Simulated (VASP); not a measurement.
Method: LDA (Ceperley-Alder, Perdew-Zunger), VASP's LDA PAW potentials (set 64) (plane waves; VASP).

VASP ran on this input.

POSCAR:
```
CsPbI3
6.152940
  0.9999999606   0.0000000000   0.0000000000
  0.0000000000   0.9999999606   0.0000000000
  0.0000000000   0.0000000000   0.9999999606
Cs Pb I
1 1 3
Cart
  0.0000000000   0.0000000000   0.0000000000
  0.4999999803   0.4999999803   0.4999999803
  0.4999999803   0.0000000000   0.4999999803
  0.0000000000   0.4999999803   0.4999999803
  0.4999999803   0.4999999803   0.0000000000
```

INCAR:
```
SYSTEM = CsPbI3
PREC = Accurate; ENCUT = 520; LREAL = F
LASPH = T
EDIFF = 1E-7; NELM = 100; ALGO = Normal
LMAXMIX = 4
ISMEAR = 0; SIGMA = 0.05
ISIF = 2
LWAVE = F; LCHARG = F
```

### KPOINTS
```
Automatic mesh
0
Gamma
4 4 4
0 0 0
```

POTCAR, in this order: Cs_sv Pb_d I (LDA.64 set). Program: vasp_std.

### Question
What will the output report for the number of irreducible k-points (NKPTS), largest plane-wave count, number of space-group operations, FFT grid (NGX, NGY, NGZ)?

### Answer

- number of irreducible k-points (NKPTS) = 10
- largest plane-wave count = 6302
- number of space-group operations = 48
- FFT grid (NGX, NGY, NGZ) = 48 × 48 × 48

The compound is CsPbI3 in the cubic perovskite structure, the ideal cubic form; the compound distorts at low or room temperature. It was relaxed first, which changed the volume by -6 %.
